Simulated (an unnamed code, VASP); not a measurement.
## PtSe2 in two plane-wave programs

Wanted: the spread between two codes on one cell, functional and k mesh. The cell is taken from a series of runs on this material, whose earlier steps may have relaxed, scaled, displaced or heated it; both programs get it as it stands.

Calculated with the unnamed code; plane waves, with VASP 6.6.1 beside it; PBE.

## 1. Starting point

The cell holds 3 atoms: 1 Pt and 2 Se. Its edges and angles: a = 3.711 Å, b = 3.711 Å, c = 29.927 Å, α = 90.0°, β = 90.0°, γ = 120.0°. Vacuum lies along c.

## 2. VASP: zone-centre phonons, PBE, pair 1

Second derivatives magnify differences that forces hide, and they need a tight electronic threshold.

Lines of VASP's logs that name or quote its potential files are left out.

Input file INCAR:

```
SYSTEM = PtSe2
PREC = Accurate
ENCUT = 500
EDIFF = 1E-08
NELM = 120
ISMEAR = 0
SIGMA = 0.01
LREAL = .FALSE.
ALGO = Normal
GGA = PE
NBANDS = 17
LASPH = .TRUE.
LORBIT = 11
LWAVE = .FALSE.
LCHARG = .FALSE.
ISIF = 2
IBRION = 8
GGA_COMPAT = .FALSE.
EFERMI = MIDGAP
NELMDL = -8
KPAR = 2
```

Input file POSCAR:

```
PtSe2
1.0
    3.7106739225      0.0000000000      0.0000000000
   -1.8553369612      3.2135378820      0.0000000000
    0.0000000000      0.0000000000     29.9272000000
Pt Se
1 2
Direct
    0.0000000000      0.0000000000      0.3341441899
    0.3333333333      0.6666666667      0.3785491706
    0.6666666667      0.3333333333      0.2897392092
```

Input file KPOINTS:

```
Automatic mesh
0
Gamma
9 9 1
0 0 0
```

The projector-augmented-wave data sets are Pt and Se (PBE family, release 64).

Run with:

```bash
$ mpirun -np 2 vasp_std
```

Numbers of over 12 decimals in the logs are rounded to 6 here.

Log:

```text
[banner, memory and clock lines left out]
running    2 mpi-ranks, on    1 nodes
 distrk:  each k-point on    1 cores,    2 groups
 distr:  one band on    1 cores,    1 groups

 POSCAR found type information on POSCAR PtSe
 POSCAR found :  2 types and       3 ions
 LDA part: xc-table for (Slater+PW92), standard interpolation
 POSCAR, INCAR and KPOINTS ok, starting setup
 FFT: planning ... GRIDC
 FFT: planning ... GRID_SOFT
 FFT: planning ... GRID
 WAVECAR not read
 entering main loop
       N       E                     dE             d eps       ncg     rms          rms(c)
DAV:   1     0.174260130481E+03    0.17426E+03   -0.68445E+03   408   0.886E+02
DAV:   2     0.437225714006E+01   -0.16989E+03   -0.16225E+03   704   0.157E+02
DAV:   3    -0.148482884475E+02   -0.19221E+02   -0.19122E+02   529   0.677E+01
DAV:   4    -0.151353207824E+02   -0.28703E+00   -0.28579E+00   544   0.985E+00
DAV:   5    -0.151405153190E+02   -0.51945E-02   -0.51929E-02   565   0.122E+00
DAV:   6    -0.151406949326E+02   -0.17961E-03   -0.17961E-03   556   0.210E-01
DAV:   7    -0.151407029676E+02   -0.80350E-05   -0.80349E-05   646   0.394E-02
DAV:   8    -0.151407030490E+02   -0.81386E-07   -0.81356E-07   525   0.326E-03    0.122E+01
DAV:   9    -0.144999654407E+02    0.64074E+00   -0.48198E+00   465   0.200E+01    0.681E+00
DAV:  10    -0.143466993165E+02    0.15327E+00   -0.14310E+00   457   0.116E+01    0.313E+00
DAV:  11    -0.142922280447E+02    0.54471E-01   -0.11504E-01   502   0.339E+00    0.697E-01
DAV:  12    -0.142889360428E+02    0.32920E-02   -0.28429E-02   586   0.137E+00    0.213E-01
DAV:  13    -0.142890553450E+02   -0.11930E-03   -0.13627E-03   532   0.254E-01    0.203E-01
DAV:  14    -0.142892904737E+02   -0.23513E-03   -0.28214E-04   528   0.149E-01    0.196E-01
[...]
DAV:  25    -0.142892853416E+02   -0.21629E-05   -0.52098E-07   491   0.319E-03    0.172E-03
DAV:  26    -0.142892863670E+02   -0.10254E-05   -0.13561E-08   447   0.563E-04    0.134E-03
DAV:  27    -0.142892871251E+02   -0.75807E-06   -0.47709E-08   517   0.917E-04    0.221E-04
DAV:  28    -0.142892873772E+02   -0.25216E-06   -0.17694E-09   456   0.188E-04    0.197E-04
DAV:  29    -0.142892875580E+02   -0.18073E-06   -0.94836E-10   430   0.138E-04    0.292E-05
DAV:  30    -0.142892876891E+02   -0.13112E-06   -0.13761E-09   394   0.161E-04    0.188E-04
DAV:  31    -0.142892877344E+02   -0.45334E-07   -0.42059E-11   429   0.133E-04    0.166E-05
DAV:  32    -0.142892877382E+02   -0.37876E-08    0.72834E-10   395   0.430E-05
   1 F= -.14289288E+02 E0= -.14289288E+02  d E =0.000000E+00
 Linear response reoptimize wavefunctions to high precision
DAV:   1    -0.142892877468E+02   -0.86304E-08    0.74692E-10   359   0.281E-05
DAV:   2    -0.142892877469E+02   -0.27285E-10    0.79858E-10   454   0.653E-06
 Linear response DOF=           4
 Linear response progress:
  Degree of freedom:   1/  4
       N       E                     dE             d eps       ncg     rms          rms(c)
RMM:   1    -0.253188311799E+00   -0.25319E+00   -0.25182E-01  1541   0.332E+00
RMM:   2    -0.246417846318E+00    0.67705E-02   -0.77325E-03  1314   0.521E-01    0.214E-01
RMM:   3    -0.246265410952E+00    0.15244E-03   -0.48804E-04  1286   0.132E-01    0.128E-01
RMM:   4    -0.246877881535E+00   -0.61247E-03   -0.79285E-04  1346   0.156E-01    0.236E-02
RMM:   5    -0.246852207636E+00    0.25674E-04   -0.49951E-05  1346   0.436E-02    0.998E-03
RMM:   6    -0.246863135344E+00   -0.10928E-04   -0.81165E-06  1409   0.160E-02    0.186E-03
RMM:   7    -0.246848940717E+00    0.14195E-04   -0.14253E-06  1440   0.656E-03    0.124E-03
RMM:   8    -0.246839297880E+00    0.96428E-05   -0.30828E-07  1421   0.235E-03    0.166E-04
RMM:   9    -0.246837514033E+00    0.17838E-05   -0.55143E-08  1533   0.653E-04    0.200E-04
RMM:  10    -0.246838330999E+00   -0.81697E-06   -0.13144E-07  1491   0.409E-04    0.309E-05
RMM:  11    -0.246838700235E+00   -0.36924E-06   -0.14439E-07  1552   0.108E-04    0.123E-05
RMM:  12    -0.246838809301E+00   -0.10907E-06   -0.20003E-08  1500   0.461E-05    0.397E-06
RMM:  13    -0.246838833474E+00   -0.24173E-07   -0.19895E-08  1575   0.278E-05    0.341E-06
RMM:  14    -0.246838813898E+00    0.19576E-07   -0.10992E-08  1502   0.249E-05    0.104E-06
RMM:  15    -0.246838804852E+00    0.90463E-08   -0.20119E-09  1502   0.239E-05    0.413E-07
 first order change of Fermi-energy   0.39235E-03
 force on displaced ion       1 direction 1 : -15.450   0.000   0.000
 Linear response progress:
  Degree of freedom:   2/  4
       N       E                     dE             d eps       ncg     rms          rms(c)
RMM:   1    -0.292643072808E+00   -0.29264E+00   -0.25390E-01   769   0.333E+00
RMM:   2    -0.285137609585E+00    0.75055E-02   -0.79115E-03   652   0.560E-01    0.223E-01
RMM:   3    -0.284946339812E+00    0.19127E-03   -0.99470E-04   713   0.167E-01    0.130E-01
RMM:   4    -0.285295955256E+00   -0.34962E-03   -0.51362E-04   721   0.120E-01    0.574E-02
RMM:   5    -0.285492267454E+00   -0.19631E-03   -0.16598E-04   723   0.606E-02    0.176E-02
RMM:   6    -0.285488075522E+00    0.41919E-05   -0.61469E-05   712   0.400E-02    0.469E-03
RMM:   7    -0.285481074451E+00    0.70011E-05   -0.48454E-06   698   0.125E-02    0.208E-03
RMM:   8    -0.285454905276E+00    0.26169E-04   -0.15420E-07   719   0.252E-03    0.532E-04
RMM:   9    -0.285456452182E+00   -0.15469E-05   -0.71332E-08   725   0.840E-04    0.192E-04
RMM:  10    -0.285457374581E+00   -0.92240E-06   -0.16249E-07   740   0.448E-04    0.864E-05
RMM:  11    -0.285457148213E+00    0.22637E-06   -0.70017E-07   751   0.269E-04    0.738E-05
RMM:  12    -0.285457198924E+00   -0.50711E-07   -0.12493E-06   742   0.210E-04    0.449E-05
RMM:  13    -0.285457789377E+00   -0.59045E-06   -0.38508E-07   779   0.250E-04    0.308E-05
RMM:  14    -0.285457491225E+00    0.29815E-06    0.80206E-09   761   0.121E-04    0.128E-05
RMM:  15    -0.285457351738E+00    0.13949E-06   -0.21207E-07   771   0.789E-05    0.771E-06
RMM:  16    -0.285457392624E+00   -0.40887E-07   -0.65290E-08   781   0.765E-05    0.671E-06
RMM:  17    -0.285457408707E+00   -0.16083E-07    0.10040E-07   779   0.574E-05    0.322E-06
RMM:  18    -0.285457414248E+00   -0.55410E-08   -0.38412E-08   751   0.428E-05    0.104E-06
 first order change of Fermi-energy   0.47659E-03
 force on displaced ion       1 direction 3 :   0.000  -0.000 -16.107
 Linear response progress:
  Degree of freedom:   3/  4
       N       E                     dE             d eps       ncg     rms          rms(c)
RMM:   1    -0.756739875978E-01   -0.75674E-01    0.60745E-02  3353   0.150E+00
RMM:   2    -0.750217567972E-01    0.65223E-03   -0.23801E-03  2210   0.243E-01    0.105E-01
RMM:   3    -0.750315760040E-01   -0.98192E-05   -0.95285E-05  2266   0.515E-02    0.608E-02
RMM:   4    -0.750882488428E-01   -0.56673E-04   -0.26577E-05  2382   0.362E-02    0.564E-03
RMM:   5    -0.750784711345E-01    0.97777E-05   -0.61074E-08  2486   0.586E-03    0.205E-03
RMM:   6    -0.750722127410E-01    0.62584E-05   -0.19300E-07  2494   0.231E-03    0.414E-04
RMM:   7    -0.750733693809E-01   -0.11566E-05   -0.48409E-08  2529   0.726E-04    0.125E-04
RMM:   8    -0.750735213182E-01   -0.15194E-06    0.27772E-08  2573   0.215E-04    0.626E-05
RMM:   9    -0.750734697726E-01    0.51546E-07   -0.32856E-08  2545   0.832E-05    0.357E-05
RMM:  10    -0.750734296619E-01    0.40111E-07   -0.94816E-09  2489   0.848E-05    0.711E-06
RMM:  11    -0.750734443567E-01   -0.14695E-07   -0.48143E-08  2637   0.313E-05    0.430E-06
RMM:  12    -0.750734593060E-01   -0.14949E-07   -0.32464E-09  2504   0.249E-05    0.221E-06
RMM:  13    -0.750734691529E-01   -0.98469E-08   -0.10114E-08  2485   0.242E-05    0.536E-07
 first order change of Fermi-energy   0.16680E+00
 force on displaced ion       2 direction 1 :  -8.123  -0.000   0.000
 Linear response progress:
  Degree of freedom:   4/  4
       N       E                     dE             d eps       ncg     rms          rms(c)
RMM:   1    -0.115729090747E+00   -0.11573E+00    0.55884E-02   927   0.146E+00
RMM:   2    -0.114697620712E+00    0.10315E-02   -0.21353E-03   658   0.247E-01    0.162E-01
RMM:   3    -0.114511376198E+00    0.18624E-03   -0.18384E-04   736   0.626E-02    0.998E-02
RMM:   4    -0.114444802925E+00    0.66573E-04   -0.16698E-04   738   0.630E-02    0.331E-02
RMM:   5    -0.114428624141E+00    0.16179E-04   -0.39622E-05   731   0.281E-02    0.820E-03
RMM:   6    -0.114452642194E+00   -0.24018E-04   -0.21664E-06   718   0.845E-03    0.335E-03
RMM:   7    -0.114457911685E+00   -0.52695E-05   -0.62362E-07   738   0.331E-03    0.117E-03
RMM:   8    -0.114460241661E+00   -0.23300E-05   -0.76504E-09   733   0.129E-03    0.536E-04
RMM:   9    -0.114461652461E+00   -0.14108E-05   -0.34238E-08   739   0.982E-04    0.266E-04
RMM:  10    -0.114464916033E+00   -0.32636E-05   -0.66125E-08   728   0.479E-04    0.180E-04
RMM:  11    -0.114468870898E+00   -0.39549E-05   -0.21715E-07   748   0.602E-04    0.804E-05
RMM:  12    -0.114469826176E+00   -0.95528E-06   -0.19160E-07   781   0.327E-04    0.484E-05
RMM:  13    -0.114470095823E+00   -0.26965E-06   -0.29305E-07   768   0.164E-04    0.282E-05
RMM:  14    -0.114470199666E+00   -0.10384E-06   -0.22222E-07   798   0.165E-04    0.132E-05
RMM:  15    -0.114470244366E+00   -0.44701E-07   -0.13987E-07   785   0.716E-05    0.749E-06
RMM:  16    -0.114470263775E+00   -0.19409E-07   -0.45643E-09   785   0.647E-05    0.367E-06
RMM:  17    -0.114470282901E+00   -0.19125E-07   -0.11075E-07   765   0.404E-05    0.297E-06
RMM:  18    -0.114470287038E+00   -0.41374E-08   -0.17952E-08   747   0.319E-05    0.129E-06
 first order change of Fermi-energy   0.19790E+00
 force on displaced ion       2 direction 3 :   0.000  -0.000  -9.799
 Linear response finished
```

Parts of OUTCAR (step 2):

```text
ion  position               nearest neighbor table
   1  0.000  0.000  0.334-   2 2.52   3 2.52   2 2.52   3 2.52   3 2.52   2 2.52
   2  0.333  0.667  0.379-   1 2.52   1 2.52   1 2.52
   3  0.667  0.333  0.290-   1 2.52   1 2.52   1 2.52

  LATTYP: Found a hexagonal cell.
 ALAT       =     3.7106739225
 C/A-ratio  =     8.0651656882

 Subroutine GETGRP returns: Found 12 space group operations
 (whereof  6 operations were pure point group operations)

The static configuration has the point symmetry C_3v.
 The point group associated with its full space group is D_3d.

 Found     12 irreducible k-points:

   k-points           NKPTS =     12   k-points in BZ     NKDIM =     12   number of bands    NBANDS=     17

   dimension x,y,z NGX =    28 NGY =   28 NGZ =  224
   dimension x,y,z NGXF=    56 NGYF=   56 NGZF=  448

   ENCUT  =  500.0 eV  36.75 Ry    6.06 a.u.   6.77  6.77 54.56*2*pi/ulx,y,z

   NELECT =      22.0000    total number of electrons

 k-points in reciprocal lattice and weights: Automatic mesh
   0.00000000  0.00000000  0.00000000       0.012
   0.11111111 -0.00000000  0.00000000       0.074
   0.22222222 -0.00000000  0.00000000       0.074
   0.33333333 -0.00000000  0.00000000       0.074
   0.44444444 -0.00000000  0.00000000       0.074
   0.11111111  0.11111111  0.00000000       0.074
   0.22222222  0.11111111  0.00000000       0.148
   0.33333333  0.11111111  0.00000000       0.148
   0.44444444  0.11111111  0.00000000       0.074
   0.22222222  0.22222222  0.00000000       0.074
   0.33333333  0.22222222  0.00000000       0.148
   0.33333333  0.33333333  0.00000000       0.025

 average (electrostatic) potential at core
       1 -77.8981       2 -61.8552       3 -61.8552

  Total        0.6786325      0.6786325     -0.0155018      0.0000000     -0.0000000      0.0000000
  in kB        3.0467928      3.0467928     -0.0695968      0.0000000     -0.0000000      0.0000000
  external PRESSURE =       2.0079963 kB  Pullay stress =       0.0000000 kB

  energy-cutoff  :      500.00
  volume of cell :      356.86
      direct lattice vectors                 reciprocal lattice vectors
     3.710673922  0.000000000  0.000000000     0.269492826  0.155591755  0.000000000
    -1.855336961  3.213537882  0.000000000     0.000000000  0.311183511  0.000000000
     0.000000000  0.000000000 29.927200000     0.000000000  0.000000000  0.033414419

 POSITION                                       TOTAL-FORCE (eV/Angst)
 -----------------------------------------------------------------------------------
      0.00000      0.00000     10.00000        -0.000000      0.000000      0.000000
     -0.00000      2.14236     11.32892         0.000000     -0.000000     -0.000554
      1.85534      1.07118      8.67108        -0.000000      0.000000      0.000554
 -----------------------------------------------------------------------------------
    total drift:                                0.000000      0.000000     -0.000014

 Eigenvectors and eigenvalues of the dynamical matrix
 ----------------------------------------------------

   1 f  =    6.716433 THz    42.200593 2PiTHz  224.036090 cm-1    27.776923 meV
             X         Y         Z           dx          dy          dz
      0.000000  0.000000 10.000000    -0.000000   -0.000000   -0.668826
     -0.000000  2.142359 11.328917    -0.000000   -0.000000    0.525676
      1.855337  1.071179  8.671083     0.000000    0.000000    0.525676

   2 f  =    6.576790 THz    41.323192 2PiTHz  219.378108 cm-1    27.199407 meV
             X         Y         Z           dx          dy          dz
      0.000000  0.000000 10.000000     0.611751    0.270644    0.000000
     -0.000000  2.142359 11.328917    -0.480663   -0.212649   -0.000000
      1.855337  1.071179  8.671083    -0.480663   -0.212649   -0.000000

   3 f  =    6.576790 THz    41.323192 2PiTHz  219.378108 cm-1    27.199407 meV
             X         Y         Z           dx          dy          dz
      0.000000  0.000000 10.000000    -0.270644    0.611751   -0.000000
     -0.000000  2.142359 11.328917     0.212649   -0.480663    0.000000
      1.855337  1.071179  8.671083     0.212649   -0.480663   -0.000000

   4 f  =    5.977183 THz    37.555749 2PiTHz  199.377370 cm-1    24.719632 meV
             X         Y         Z           dx          dy          dz
      0.000000  0.000000 10.000000    -0.000000   -0.000000   -0.000000
     -0.000000  2.142359 11.328917    -0.000000   -0.000000    0.707107
      1.855337  1.071179  8.671083     0.000000    0.000000   -0.707107

   5 f  =    5.136810 THz    32.275532 2PiTHz  171.345552 cm-1    21.244131 meV
             X         Y         Z           dx          dy          dz
      0.000000  0.000000 10.000000     0.000000    0.000000    0.000000
     -0.000000  2.142359 11.328917     0.646650    0.286083   -0.000000
      1.855337  1.071179  8.671083    -0.646650   -0.286083   -0.000000

   6 f  =    5.136810 THz    32.275532 2PiTHz  171.345552 cm-1    21.244131 meV
             X         Y         Z           dx          dy          dz
      0.000000  0.000000 10.000000     0.000000    0.000000   -0.000000
     -0.000000  2.142359 11.328917    -0.286083    0.646650    0.000000
      1.855337  1.071179  8.671083     0.286083   -0.646650   -0.000000

   7 f/i=    0.000248 THz     0.001558 2PiTHz    0.008271 cm-1     0.001026 meV
             X         Y         Z           dx          dy          dz
      0.000000  0.000000 10.000000    -0.000000   -0.000000   -0.743419
     -0.000000  2.142359 11.328917    -0.000000   -0.000000   -0.472932
      1.855337  1.071179  8.671083    -0.000000   -0.000000   -0.472932

   8 f/i=    0.000802 THz     0.005042 2PiTHz    0.026766 cm-1     0.003319 meV
             X         Y         Z           dx          dy          dz
      0.000000  0.000000 10.000000     0.090310    0.737806   -0.000000
     -0.000000  2.142359 11.328917     0.057470    0.469511   -0.000000
      1.855337  1.071179  8.671083     0.057470    0.469511   -0.000000

   9 f/i=    0.000802 THz     0.005042 2PiTHz    0.026766 cm-1     0.003319 meV
             X         Y         Z           dx          dy          dz
      0.000000  0.000000 10.000000    -0.737806    0.090310   -0.000000
     -0.000000  2.142359 11.328917    -0.469511    0.057470   -0.000000
      1.855337  1.071179  8.671083    -0.469511    0.057470   -0.000000

 ELASTIC MODULI CONTR FROM IONIC RELAXATION (kBar)
 Direction    XX          YY          ZZ          XY          YZ          ZX
 --------------------------------------------------------------------------------
 XX        -150.5593    -76.1910   -143.6815     -0.0000     71.7185      0.0000
 YY         -76.1910   -150.5593   -143.6815     -0.0000    -71.7185     -0.0000
 ZZ        -143.6815   -143.6815   -182.0891     -0.0000     -0.0000      0.0000
 XY          -0.0000     -0.0000     -0.0000    -37.1842     -0.0000     68.3397
 YZ          71.7185    -71.7185     -0.0000     -0.0000   -138.3262     -0.0000
 ZX           0.0000     -0.0000      0.0000     68.3397     -0.0000   -125.5994
 --------------------------------------------------------------------------------
```

[end of part 1 of 2]

[Lines on the potential files, build, host, timing and source positions are cut from VASP's logs without a mark.]

[Logs are printed without paths, hosts, clocks, repeated set-up lines and the standing remarks that a program may print on its own settings, such as how far it seeks lower states.]

[Hosts, paths, dates, database ids (printed as entryN), source tags and the programs' standing remarks are cut or masked in the printed files.]

[VASP runs that did not converge can be left out without a line of their own.]
